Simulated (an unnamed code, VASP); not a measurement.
## One calculation of LiSi2, two programs

```
CELL_PARAMETERS angstrom
3.01144 -1.69685 0.00000
3.01144 1.69685 0.00000
-0.12483 0.00000 4.19870
ATOMIC_POSITIONS crystal
Li 0.00000 0.00000 0.00000
Si 0.31769 0.31769 0.68403
Si 0.68231 0.68231 0.31597
```

Alike in both runs: task relaxation of cell and atoms; functional PBE; k mesh 6 × 6 × 4; occupations gaussian, width 0.1 eV; no spin polarisation.

```csv
,VASP,unnamed code
version,VASP 6.6.1,unnamed code
potentials or method,"VASP PAW PBE potentials, release 64 (Li_sv, Si)","scalar-relativistic, plane waves, PAW"
plane-wave cutoff (eV),600,420
valence electrons in the cell,11,11
```

```tsv
	VASP	unnamed code	unnamed code less VASP
gap on the k mesh at the Fermi level, each at its own relaxed structure (eV)	none	none	-
relaxed volume (Å³/atom)	18.57	18.54	-0.033
relaxed cell length with the largest relative difference (Å)	3.815	3.805	-0.0100
energy change over the relaxation (meV/atom)	-392	-391	+1.0
```

A gap of «none» marks a metal or a gap that the smearing closes.

Caveats: the k mesh is coarse (spacing up to 0.37 Å⁻¹), so the values aren't converged; the cutoff is under 1.25 times the usual one of these potentials, so pressure, stress and relaxed cells hold a basis-set (Pulay) error (VASP); the volume moved by over 15 % (VASP).

Cost of the runs:

|  | VASP | unnamed code |
| --- | --- | --- |
| wall time | not given | 32 s |
| run on | 1 core | 1 thread |
| processor | Intel Xeon Platinum 8259CL (Skylake/Cascade Lake) | Intel Xeon at 2.5 GHz (Skylake/Cascade Lake) |
| launch command | `mpirun -np 1 vasp_std > vasp.out` | `dft run input.yaml --threads 1 --pin off --max-ram 2560MiB --backend cpu --events-out ev --progress --plain --runs-dir out` |

Each run was timed once on a shared host, so it is rough. The unnamed code's time covers its whole relaxation, of 8 steps. The unnamed code was a development build.
